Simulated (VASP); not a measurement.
A convergence study with VASP on TbN (space group I4mm): a few settings are varied, all else stays as given below, so the limit is that of these other settings. The cell's lengths are 1 % over those of the tabulated start and one atom is moved, so it is off equilibrium.

```
TbN
1.0
    0.00000     2.48730     2.48730
    2.48730     0.00000     2.48730
    2.48730     2.48730     0.00000
Tb N
1 1
Direct
  0.50000   0.50000   0.50000
  0.98782   0.01218   0.01218
```

The numbers are results of PBEsol GGA, VASP's PBE PAW potentials (set 64) (plane waves; VASP), not measurements. The last row used: 900 eV cut-off, 8×8×8 Γ-centred mesh, Gaussian smearing of 0.050 eV, potentials Tb_3 N_h.

The 4f electrons are frozen in the core of the lanthanide potential, so 4f levels, which can set the real gap, and their magnetism are missing. Energies of different potentials or hybrids have different zeros.

```
setting                       E (eV/atom)  pressure (GPa)  plane waves
----------------------------  -----------  --------------  -----------
ENCUT = 300, POTCAR Tb_3 N        -8.5784          -21.97          380
ENCUT = 400, POTCAR Tb_3 N        -8.5782          -10.35          568
ENCUT = 520, POTCAR Tb_3 N     (withheld)           -8.04          869
ENCUT = 700, POTCAR Tb_3 N        -8.5792           -8.14         1311
ENCUT = 900, POTCAR Tb_3 N        -8.5804           -7.98         1917
ENCUT = 300, POTCAR Tb_3 N_s      -8.5800           -8.65          380
ENCUT = 400, POTCAR Tb_3 N_s      -8.5805           -8.04          568
ENCUT = 520, POTCAR Tb_3 N_s      -8.5815           -8.03          869
ENCUT = 700, POTCAR Tb_3 N_s      -8.5816           -7.97         1311
ENCUT = 900, POTCAR Tb_3 N_s      -8.5817           -7.96         1917
ENCUT = 300, POTCAR Tb_3 N_h      -8.2992          -62.16          380
ENCUT = 400, POTCAR Tb_3 N_h   (withheld)      (withheld)          568
ENCUT = 520, POTCAR Tb_3 N_h      -8.5115          -23.80          869
ENCUT = 700, POTCAR Tb_3 N_h      -8.5744          -11.01         1311
ENCUT = 900, POTCAR Tb_3 N_h      -8.5819           -8.13         1917
```

Problem. Fill in the missing entries.

Solution. 
- ENCUT = 400, POTCAR Tb_3 N_h, E (eV/atom): -8.3484
- ENCUT = 400, POTCAR Tb_3 N_h, pressure (GPa): -43.64
- ENCUT = 520, POTCAR Tb_3 N, E (eV/atom): -8.5765

Left out are rungs that failed or repeat a setting and relaxations that didn't move; long series are thinned to 24 rows.

The structure comes from a computed database's TbN entry (space group no. 225); how it stands against other phases isn't given here. The cell was not relaxed at this level, it is distorted from the ideal structure.
